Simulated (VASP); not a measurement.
Calculation: PBEsol GGA, VASP's PBE PAW potentials (set 64) (plane waves; VASP 6.6.1). For the alloy's cell: Run with 400 eV cut-off, 6×6×6 Γ-centred mesh, tetrahedra with Blöchl corrections, potentials Zn S Hg.

| end member | E (eV/atom) | V (Å³/atom) | gap (eV) |
|---|---|---|---|
| HgS (zinc blende) | -2.6392 | 25.52 | 0.00 |
| ZnS (zinc blende) | -3.7936 | 19.20 | 2.09 |

An ordered cell with a fraction 0.25 of the second end member relaxes to

```
Hg3ZnS4
1.0
    5.74974     0.00000     0.00000
    0.00000     5.74974     0.00000
    0.00000     0.00000     5.74974
Zn S Hg
1 4 3
Direct
  0.00000   0.00000   0.00000
  0.23493   0.23493   0.23493
  0.76507   0.76507   0.23493
  0.76507   0.23493   0.76507
  0.23493   0.76507   0.76507
  0.50000   0.50000   0.00000
  0.50000   0.00000   0.50000
  0.00000   0.50000   0.50000
```

Unless said otherwise, spin-orbit coupling is left out, though it shifts the bands of the heavy elements here.

### Question
Estimate the mixing energy, the deviation from a linear volume and the gap.

### Answer
Its energy is -2.9157 eV/atom, so the mixing energy is 12 meV/atom. The volume of 23.76 Å³/atom lies -0.7 % from the linear mean. The cell is gapped, 0.01 eV.
